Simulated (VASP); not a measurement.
Computed with PBE GGA with D3 dispersion (zero damping), VASP's PBE PAW potentials (set 64) (plane waves; VASP).

Input for VASP

File POSCAR:
```
PtTe2
1.0
  2.0300243575  -3.5161049423   0.0000000000
  2.0300243575   3.5161049423   0.0000000000
  0.0000000000   0.0000000000   5.0870516191
Te Pt
2 1
direct
  0.3333330000   0.6666670000   0.2664933397
  0.6666670000   0.3333330000   0.7335066603
  0.0000000000   0.0000000000   1.0000000000
```

File KPOINTS:
```
Automatic mesh
0
Gamma
8 8 6
0 0 0
```

**INCAR**
```
ALGO = Normal
EDIFF = 1E-6
EDIFFG = -0.02
ENCUT = 520
GGA = PE
IBRION = 2
ISIF = 3
ISMEAR = 1
IVDW = 11
LASPH = .TRUE.
LCHARG = .FALSE.
LMAXMIX = 6
LREAL = .FALSE.
LWAVE = .FALSE.
NELM = 100
NSW = 60
PREC = Accurate
SIGMA = 0.1
SYSTEM = PtTe2
```

POTCAR, in this order: Te Pt (PBE.64 set). Program: vasp_std.

Q: What will the output report for the number of irreducible k-points (NKPTS), largest plane-wave count, number of space-group operations, FFT grid (NGX, NGY, NGZ)?

A: 
```yaml
number of irreducible k-points (NKPTS): 50
largest_plane_wave_count: 1979
number_of_space_group_operations: 12
FFT grid (NGX, NGY, NGZ): 30 × 30 × 40
```

The compound is PtTe2 in the 1T layered structure. This run relaxes it. Symmetry was kept, so distortions that lower it aren't found. The start is the result of an earlier pass.
